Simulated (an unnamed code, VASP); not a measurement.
## Cross-check of Cu64PO31 (P_O) between VASP and the unnamed code

Wanted: the spread between two codes on one cell, functional and k mesh. The cell is taken from a series of runs on this material, whose earlier steps may have relaxed, scaled, displaced or heated it; both programs get it as it stands.

Method: plane waves, with VASP 6.6.1 beside it; PBE0, in the unnamed code.

### 1. The starting structure

The cell holds 96 atoms: 64 Cu, 31 O and 1 P. Its edges and angles: a = 11.943 Å, b = 11.943 Å, c = 11.943 Å, α = 60.0°, β = 60.0°, γ = 60.0°. It derives from Cu2O (Cu2O (Pn-3m)). Nearest the centre at fractional (0.500, 0.500, 0.500): P96 at 0.06 Å, Cu45 at 2.07 Å, Cu51 at 2.12 Å, Cu57 at 2.13 Å, Cu32 at 2.17 Å, Cu39 at 3.42 Å, Cu18 at 3.43 Å, Cu47 at 3.45 Å. The cell carries charge −1.

### 2. VASP: single point, PBE0

A single point takes one fixed geometry, so differences don't come from the geometry; what else differs is listed under the comparison.

Lines of VASP's logs that name or quote its potential files are left out.

The run reads the wave functions of an earlier VASP run, which isn't shown here.

Contents of INCAR:

```
SYSTEM = Cu64PO31
PREC = Accurate
ENCUT = 520
EDIFF = 1E-06
NELM = 100
ISMEAR = -1
SIGMA = 0.01
LREAL = Auto
ALGO = Normal
LHFCALC = .TRUE.
AEXX = 0.25
GGA = PE
LASPH = .TRUE.
NELECT = 896
NBANDS = 519
PRECFOCK = Fast
LORBIT = 11
LWAVE = .FALSE.
LCHARG = .FALSE.
ISIF = 2
```

Contents of POSCAR:

```
Cu64PO31
1.0
    0.0000000000      8.4447390000      8.4447390000
    8.4447390000      0.0000000000      8.4447390000
    8.4447390000      8.4447390000      0.0000000000
Cu O P
64 31 1
Direct
    0.0526000000      0.0696100000      0.0650200000
    0.3178000000      0.3081400000      0.3100900000
[... 7 atom lines left out ...]
    0.3039300000      0.3233500000      0.8076600000
[... 1 atom line left out ...]
    0.3084800000      0.3193900000      0.5580800000
[... 1 atom line left out ...]
    0.3027800000      0.0775900000      0.8116200000
[... 3 atom lines left out ...]
    0.3102200000      0.8019500000      0.3183600000
[... 3 atom lines left out ...]
    0.3183500000      0.5561700000      0.3100500000
[... 2 atom lines left out ...]
    0.0414500000      0.5557000000      0.5590100000
[... 1 atom line left out ...]
    0.0514800000      0.5582200000      0.8194800000
    0.3190300000      0.8094500000      0.5660800000
    0.0583900000      0.8002400000      0.5657900000
    0.3223500000      0.5612600000      0.8137300000
    0.0754800000      0.8100400000      0.8134600000
    0.2778900000      0.5658600000      0.5716500000
[... 1 atom line left out ...]
    0.8162200000      0.3189500000      0.3142000000
[... 4 atom lines left out ...]
    0.5707400000      0.3120700000      0.3165700000
[... 1 atom line left out ...]
    0.5780500000      0.0587800000      0.5592700000
[... 1 atom line left out ...]
    0.5678700000      0.0564900000      0.8109800000
    0.8104000000      0.3146900000      0.5611400000
    0.5788600000      0.2879600000      0.5683200000
[... 1 atom line left out ...]
    0.5611100000      0.3078500000      0.8084500000
    0.8412100000      0.0430100000      0.5628000000
    0.5736500000      0.5551900000      0.0573900000
[... 1 atom line left out ...]
    0.5711800000      0.5767000000      0.2830500000
[... 1 atom line left out ...]
    0.5573500000      0.8234600000      0.0489100000
    0.8045300000      0.5727400000      0.3104100000
    0.5531200000      0.8134600000      0.3119000000
    0.8233700000      0.5709300000      0.0528500000
    0.5614200000      0.5801900000      0.5761000000
[... 1 atom line left out ...]
    0.5632300000      0.5601600000      0.8265100000
[... 1 atom line left out ...]
    0.5567000000      0.8313800000      0.5684300000
[... 2 atom lines left out ...]
    0.8028800000      0.5724500000      0.5619500000
[... 3 atom lines left out ...]
    0.3835900000      0.3684200000      0.3710900000
[... 1 atom line left out ...]
    0.2362500000      0.2646300000      0.7458200000
[... 1 atom line left out ...]
    0.3734100000      0.3740200000      0.8749500000
[... 1 atom line left out ...]
    0.2494800000      0.7441100000      0.2486900000
[... 1 atom line left out ...]
    0.3654300000      0.8736200000      0.3792100000
[... 1 atom line left out ...]
    0.2627200000      0.7494300000      0.7540900000
    0.0878100000      0.6170400000      0.6360100000
[... 2 atom lines left out ...]
    0.7589300000      0.2483800000      0.2545800000
[... 1 atom line left out ...]
    0.8770700000      0.3856800000      0.3740100000
[... 1 atom line left out ...]
    0.7493400000      0.2416800000      0.7486800000
    0.6557500000      0.0979600000      0.6271000000
[... 2 atom lines left out ...]
    0.7409000000      0.7606300000      0.2443500000
    0.6387200000      0.6388300000      0.0925400000
[... 2 atom lines left out ...]
    0.6197500000      0.6460000000      0.6425200000
[... 1 atom line left out ...]
    0.4946500000      0.5050900000      0.5005600000
```

Contents of KPOINTS:

```
Automatic mesh
0
Gamma
1 1 1
0 0 0
```

Potentials, in the order of the species: Cu, O and P (PBE family, release 64).

The run is started by

```bash
> export OMP_NUM_THREADS=3
> mpirun -np 1 vasp_gam
```

Numbers of over 12 decimals in the logs are rounded to 6 here.

The program printed:

```text
[banner, memory and clock lines left out]
running    1 mpi-ranks, on    1 nodes
[...]
Offloading initialized ...    1 GPUs detected
[...]
LDA part: xc-table for (Slater+PW92), standard interpolation
 found WAVECAR, reading the header
 POSCAR, INCAR and KPOINTS ok, starting setup
[...]
reading WAVECAR
 the WAVECAR file was read successfully
 initial charge from wavefunction
 entering main loop
       N       E                     dE             d eps       ncg     rms          rms(c)
DAV:   1    -0.533731947895E+03   -0.53373E+03   -0.37082E+01  1740   0.393E+01    0.135E+01
DAV:   2    -0.530487709472E+03    0.32442E+01   -0.24845E+01  1340   0.291E+01    0.289E+00
DAV:   3    -0.531214450235E+03   -0.72674E+00   -0.26635E+00  1460   0.699E+00    0.271E+00
DAV:   4    -0.531103529279E+03    0.11092E+00   -0.65713E-01  1220   0.608E+00    0.110E+00
[...]
DAV:  11    -0.531122258390E+03    0.11625E-04   -0.33516E-05  1564   0.438E-02    0.325E-02
DAV:  12    -0.531122258081E+03    0.30910E-06   -0.22840E-05  1516   0.141E-02    0.189E-02
DAV:  13    -0.531122257470E+03    0.61071E-06   -0.53306E-06   924   0.136E-02
   1 F= -.53112226E+03 E0= -.53112226E+03  d E =-.141818E-14
```

OUTCAR, selected parts (step 2):

```text
  FREE ENERGIE OF THE ION-ELECTRON SYSTEM (eV)
  ---------------------------------------------------
  free  energy   TOTEN  =      -531.1222574700 eV

  energy  without entropy=     -531.1222574700  energy(sigma->0) =     -531.12225747
```

This run has no spin polarisation, so a moment on Cu, if there is one, isn't seen.

### 3. The unnamed code: single point, PBE0

The unnamed code runs on its default PAW (the set named soft_2) files.

The same cell, functional, mesh and smearing now go to the unnamed code.

Contents of input.yaml:

```yaml
crystal:
  checkpoint: "../qm1.relax.run"
  host: checkpoint
total_charge: -1
basis:
  ecutwfc: 420
  xc_grid: 2
hamiltonian:
  xc: pbe0
kpoints:
  mp_grid: { grid: [1, 1, 1] }
scf:
  occupations: { method: fermi_dirac, width: 0.01 }
  max_iter: 60
output:
  forces: true
  charged_corrections:
    epsilon: 9.75
    static_epsilon: 10.67
    defect_position: [0.5, 0.5, 0.5]
  eigenvalues: true
  eigenstates: { localisation: true }
checkpoint:
  read: "../qm1.relax.run"
  write: "../qm1.hyb.run"
  compress: false
  write_wavefunctions: false
  write_every: 100000
```

The run is started by

```bash
> dft run input.yaml --threads 32 --pin off --max-ram 131891MiB --backend cuda --events-out ev --progress --plain --runs-dir out
```

The program printed:

```text
Warning: checkpoint.read: hamiltonian.xc differs: saved pbesol, current pbe0; the SCF iterates under this deck's functional from the saved state
crystal.checkpoint: the structure is that of <dir>, a `relax` run, at its step 13: its result, under pbesol at a charge of -1 e; 96 atoms read, 0 with a starting moment; this deck's functional is pbe0; crystal.structure_sha256 for this input is
Engine: dft, aarch64-unknown-linux-gnu
Pseudopotentials: kind: paw
Pseudopotential: Cu, paw, valence charge 19, recommended cutoff 420 eV (normal), Cu.paw
Pseudopotential: O, paw, valence charge 6, recommended cutoff 420 eV (normal), O.paw
Pseudopotential: P, paw, valence charge 5, recommended cutoff 420 eV (normal), P.paw
Functional definition: PBE0
  parameter a = 0.25
  parameter kappa = 0.804
  parameter beta = 0.066725
  exchange = (1 - a)*pbe_x(kappa = kappa, mu = beta*pi^2/3) + a*exact_x
  correlation = pbe_c(beta = beta)
[...]
Crystal: 96 atoms, lattice volume = 1204.450 Å³
Basis set: ecut = 420 eV, 23505 PW (Γ), exchange–correlation on 160×160×160 points (8 copies of the dense FFT grid, shifted against one another)
Bands: 845, of which v1, the nominal top of the filled ones, is band 704 counted from 1 (703 counted from 0)
Symmetry: 1 space group operations
Space group: P1 (ITA 1), of the structure as read, at distance tolerance 1.1e-4 Å
k-points: 1
Non-local potential: Cu, projectors of the file, l = 0: 3, l = 1: 2, l = 2: 3, l = 3: 1
Non-local potential: O, projectors of the file, l = 0: 2, l = 1: 2, l = 2: 1
Non-local potential: P, projectors of the file, l = 0: 2, l = 1: 2, l = 2: 2
PAW form: soft (Blöchl's): semilocal exchange-correlation on the pseudo side does not see the compensation charge
PAW frozen core: Cu, regenerated for the run's functional, and the local potential with it (the file was generated under x = pbe(κ = 0.804, μ = 0.219515), c = pbe(β = 0.066725))
PAW frozen core: O, regenerated for the run's functional, and the local potential with it (the file was generated under x = pbe(κ = 0.804, μ = 0.219515), c = pbe(β = 0.066725))
PAW frozen core: P, regenerated for the run's functional, and the local potential with it (the file was generated under x = pbe(κ = 0.804, μ = 0.219515), c = pbe(β = 0.066725))
PAW one-centre angular grid: Cu, 590 points (default); XC on 64 Gauss nodes
PAW one-centre angular grid: O, 110 points (default); XC on 64 Gauss nodes
PAW one-centre angular grid: P, 110 points (default); XC on 64 Gauss nodes
Initial density: read from a saved state, or passed on in memory by an earlier SCF of this step, an earlier step, the calling program or the single point that the run made first
Initial wavefunctions: pseudopotential atomic-orbital guess
[...]
Functional: x = pbe(κ = 0.804, μ = 0.219515), c = pbe(β = 0.066725), warm-up for x = 0.75 pbe(κ = 0.804, μ = 0.219515) + 0.25 exact, c = pbe(β = 0.066725)
iter 1 solved again at ethr=2.04e-4 eV; its pass at ethr=1.00e-1 eV (dr2=2.87e0 eV) is discarded
SCF iter   1: F=—  HF=-442302.624076 eV  |Δ(HF+E_count)|=         —  Δρ=1.79e-2  dr2=2.48e0  Hψ=6548  reapply=1
preconditioner: auto → none  [insulator: Δε(μ)=0.610 eV  Ē_g=10.183 eV  σ=0.010 eV  W_gap=1.00  n_scr=458 (ndim 8)  ℏωp=32.0 eV  f_vac=0.011  D(μ)=0.00/eV (n_scr^D=0)]
SCF iter   2: F=—  HF=-442302.639370 eV  |Δ(HF+E_count)|=   1.53e-2  Δρ=1.78e-2  dr2=2.40e0  Hψ=2429
[...]
SCF iter   8: F=-442302.003082 eV  HF=-442302.003105 eV  |Δ(HF+E_count)|=   2.43e-5  Δρ=7.33e-5  dr2=3.28e-5  Hψ=1876
SCF 1 stopped early in 8 iterations: F = -442302.003082 eV  dr2 = 3.28e-5
  greatest PAW one-centre occupation: 1.000 electrons in one spin orbital (limit 2), on the Cu atom at site 25 (counted from 0), in its partial waves of l = 0
[...]
Exchange kernel: α = 0.2500, full range, Wigner–Seitz truncation, v(0) = 3924.3819 eV·Å³, q-mesh 1×1×1, nearest image of the exchange supercell L = 11.94 Å, pair-density grid 48×48×48, without the augmentation charges, whose exchange is taken in its separable form (sized by the pseudopotential files, 72×72×72 at the most), smooth part of the exact exchange by density-matrix convolution of real orbitals (pair densitie
Frozen-core exchange: fock
SCF iter   1: F=—  HF=-442253.090389 eV  |Δ(HF+E_count)|=         —  Δρ=5.02e-2  dr2=2.09e1  Hψ=5606  reapply=1
preconditioner: auto → none  [insulator: Δε(μ)=2.596 eV  Ē_g=13.516 eV  σ=0.010 eV  W_gap=1.00  n_scr=458 (ndim 8)  ℏωp=32.0 eV  f_vac=0.013  D(μ)=0.00/eV (n_scr^D=0)]
SCF iter   2: F=—  HF=-442252.915709 eV  |Δ(HF+E_count)|=   1.75e-1  Δρ=4.07e-2  dr2=1.29e1  Hψ=5254  reapply=1
[...]
SCF iter  10: F=-442249.991374 eV  HF=-442249.991626 eV  |Δ(HF+E_count)|=   9.78e-5  Δρ=1.53e-4  dr2=2.71e-4  Hψ=2156
SCF 2 stopped early in 10 iterations: F = -442249.991374 eV  dr2 = 2.71e-4
  Residual-converged pass: ⟨swp⟩=4.0  Hψ=2270  notcnv=0  max |occ|·‖R‖ = 6.5e-6 eV (tolerance 6.7e-6 eV)  dr2=2.71e-4  dr2_onsite=6.72e-5  max |Δocc| = 0.0e0
  greatest PAW one-centre occupation: 1.000 electrons in one spin orbital (limit 2), on the Cu atom at site 25 (counted from 0), in its partial waves of l = 1
hybrid outer 1: dexx = +1.522e0 eV, tail = 4.49e-3 eV
[...]
Exchange kernel: α = 0.2500, full range, Wigner–Seitz truncation, v(0) = 3924.3819 eV·Å³, q-mesh 1×1×1, nearest image of the exchange supercell L = 11.94 Å, pair-density grid 48×48×48, without the augmentation charges, whose exchange is taken in its separable form (sized by the pseudopotential files, 72×72×72 at the most), smooth part of the exact exchange by density-matrix convolution of real orbitals (pair densitie
Frozen-core exchange: fock
SCF iter   1: F=—  HF=-442249.998853 eV  |Δ(HF+E_count)|=         —  Δρ=1.49e-4  dr2=1.28e-4  Hψ=1983
[...]
SCF iter   9: F=-442249.998925 eV  HF=-442249.998925 eV  |Δ(HF+E_count)|=   3.78e-9  Δρ=1.49e-6  dr2=2.15e-8 sched 3.16e-12)  Hψ=1616
SCF 3 converged in 9 iterations: F = -442249.998925 eV  dr2 = 2.15e-8
  Residual-converged pass: ⟨swp⟩=3.0  Hψ=1891  notcnv=0  max |occ|·‖R‖ = 1.9e-6 eV (tolerance 2.3e-6 eV)  dr2=2.37e-8  dr2_onsite=8.49e-9  max |Δocc| = 0.0e0
hybrid outer 2: dexx = +7.093e-5 eV, tail = 3.85e-6 eV, Δε = 1.06e-2 eV (about 4.12e-4 eV left of the loop's levels), ΔF = 4.89e-3 eV/Å (tail 1.63e-3)
[...]
Frozen-core exchange: fock
SCF iter   1: F=—  HF=-442249.998934 eV  |Δ(HF+E_count)|=         —  Δρ=3.16e-6  dr2=7.51e-8  Hψ=2802  reapply=1
[...]
SCF iter   2: F=—  HF=-442249.998935 eV  |Δ(HF+E_count)|=   1.07e-7  Δρ=4.70e-6  dr2=2.06e-7 sched 4.73e-12)  Hψ=2082
SCF iter   3: F=-442249.998935 eV  HF=-442249.998935 eV  |Δ(HF+E_count)|=   3.32e-8  Δρ=1.44e-6  dr2=1.63e-8 sched 4.73e-12)  Hψ=1585
SCF 4 converged in 3 iterations: F = -442249.998935 eV  dr2 = 1.63e-8
[...]
hybrid outer 3: dexx = +8.282e-8 eV, tail = 5.80e-8 eV, Δε = 1.26e-4 eV (about 2.61e-5 eV left of the loop's levels), ΔF = 3.68e-4 eV/Å (tail 3.19e-4)
hybrid SCF converged: 3 outer / 22 inner (+8 warm-up), last move |dexx| = 8.28e-8 eV, tail = 5.80e-8 eV
Stability not checked: this state was not tested for a lower state beside it, because the functional holds exact exchange (a hybrid, or Hartree-Fock), whose exchange loop this test does not read (fock_operator; see scf.lower_state_search)
Free energy (F): -442249.998935 eV
Frozen-core exchange: fock
Harris-Foulkes:  -442249.998935 eV  (|F-HF|=1.61e-8)
Internal energy: -442249.998935 eV  (E = F + TS)
E sigma→0 (E₀):  -442249.998935 eV
Fermi energy:    11.666991 eV
--- Per-component energies (eV) ---
  E_band       = -33255.468521
  E_kinetic    = 24767.665635
  E_local      = -315398.693479  (includes V_loc(G=0)·N_el)
  E_nonlocal   = 27412.483403
  E_hartree    = 138583.702542
  E_xc         = -6149.390950
  E_vxc        = -7888.686308  (∫ρ·V_xc dr)
  E_exx        = -8183.648686  (= α·E_x^exact, valence–valence)
  E_paw        = -106225.187216  (= ΣΔE_a)
  E_vpaw       = -22948.405354  (= ΣTr[D̂ρ^β])
  E_aug_tail   = 0.090512  (compensation charges beyond the density's cutoff)
  E_ewald      = -197041.122294
  E_core_change = -15.898049  (= ΣΔE_core)
  E_smearing   = -0.000000  (= −TS)
  E_closure    = -0.000353  (closes the sum)
  E_deformation_potential = -16.988263  (in the stress; not in F)
  Σ components = -442249.998935   (vs F -442249.998935, Δ=0.00e0)
--- Forces (eV/Å), atoms counted from 1 ---
  atom   1  Cu     0.00461283     0.00662319     0.00454860
  atom   2  Cu     0.02742848     0.01174186     0.01529701
  atom   3  Cu     0.00214367    -0.00197204    -0.00780429
  atom   4  Cu    -0.00812264    -0.01373447     0.01727759
  atom   5  Cu    -0.01071231    -0.03079274    -0.00855069
  atom   6  Cu    -0.01356158     0.01328816    -0.01435335
  [... 90 more lines of this table ...]
  max |Σ_I F_I| component: 5.56e-5 eV/Å
--- Charged-cell corrections in eV (Makov–Payne, q = -1.000 e, ε = 9.750 of the electrons, 10.670 with the ions) ---
  F (periodic)     = -442249.998935  (uncorrected; the corrections below are reported, never added to it)
  E_corr1          = +0.200460  (monopole, q²α_M/2εL)
  F Makov-Payne    = n/a  (the rows are of the electrons' constant alone; dft place-levels tells what screens the charge)
  no potential alignment in this run, which stands beside a crystal: run the host's input off dft write-host-input, and read the two finished runs by dft place-levels (neither reads a slab, a wire or a sheet, whose cell leaves a vacuum)
--- Band table (eV) ---
  k-point 0: bands = ["-107.3810", "-107.3792", "-107.3743", "-107.3739", "-107.3618", "-107.3437", "-107.3394", "-107.3326", "-107.3311", "-107.3269", "-107.3220", "-107.3218", "-107.3192", "-107.318
```

It took 13 s on 1 × NVIDIA GB200 with 32 threads of Arm Neoverse V2, shared host; peak memory 2.7 GiB.

The column dr2 measures how far the density is from self-consistency, as an energy; F and HF (Harris–Foulkes) agree once it is small.

### 4. Differences

Known differences besides the potentials themselves: exact exchange at q = 0 is treated differently, which shows on coarse meshes; VASP keeps PBE cores, the unnamed code makes them for the functional; the cutoff is 420 eV in the unnamed code and 520 eV in VASP (PREC = Accurate, projectors in real space); VASP takes a coarser grid for exact exchange (PRECFOCK = Fast). Total energies have different zeros and are not compared.

The two programs side by side:

```tsv
quantity	unnamed code	VASP	difference
gap on the k mesh (eV)	2.727	2.798	-0.071
```

Forces on 10 of the 96 atoms, those with the largest forces and the largest differences (eV/Å; atoms numbered as in POSCAR):

```tsv
atom	unnamed code x, y, z	VASP x, y, z
Cu30	-0.034, -0.067, -0.026	-0.035, -0.068, -0.020
Cu32	0.031, -0.015, -0.029	-0.027, 0.050, 0.044
Cu51	-0.045, -0.022, 0.031	0.021, 0.043, -0.037
Cu57	0.008, 0.044, 0.038	-0.062, -0.019, -0.026
O68	-0.024, -0.091, -0.062	-0.037, -0.087, -0.062
O70	0.007, 0.004, -0.082	0.015, -0.008, -0.071
O72	0.069, 0.074, -0.057	0.063, 0.070, -0.061
O76	0.050, -0.038, 0.111	0.052, -0.047, 0.096
O84	-0.102, 0.031, 0.017	-0.090, 0.038, 0.035
O86	0.007, 0.083, 0.000	-0.003, 0.075, -0.009
```

The forces differ by 16 meV/Å r.m.s., which is 60.9 % of the r.m.s. force of 0.026 eV/Å (both taken over all components). A gap on the mesh is an upper bound, since the band edges may lie between its points. The cell carries a charge of -1 e against a uniform background, so its pressure also hangs on how the neutralising background is counted, and in a defect's cell a gap may be the spacing between its levels.

### 5. What came out

* r.m.s. force difference (single point, PBE0): 16 meV/Å
* difference in gap on the k mesh (single point, PBE0): -0.071 eV

**Reading.** The r.m.s. force difference is 16 meV/Å (single point, PBE0), beyond the 12 meV/Å picked in this series as the mark of a large difference. The data sets hold unlike numbers of valence electrons (1408 in the unnamed code and 896 in VASP), so part of the differences may come from the potentials. What causes the difference of the single point, PBE0 pair stays open here. Such differences can come from data sets, numerical settings and the points named under the comparisons, not from the functional's error against experiment.

[Lines on the potential files, build, host, timing and source positions are cut from VASP's logs without a mark.]

[Logs are printed without paths, hosts, clocks, repeated set-up lines and the standing remarks that a program may print on its own settings, such as how far it seeks lower states.]

[Hosts, paths, dates, database ids (printed as entryN), source tags and the programs' standing remarks are cut or masked in the printed files.]

[VASP runs that did not converge can be left out without a line of their own.]
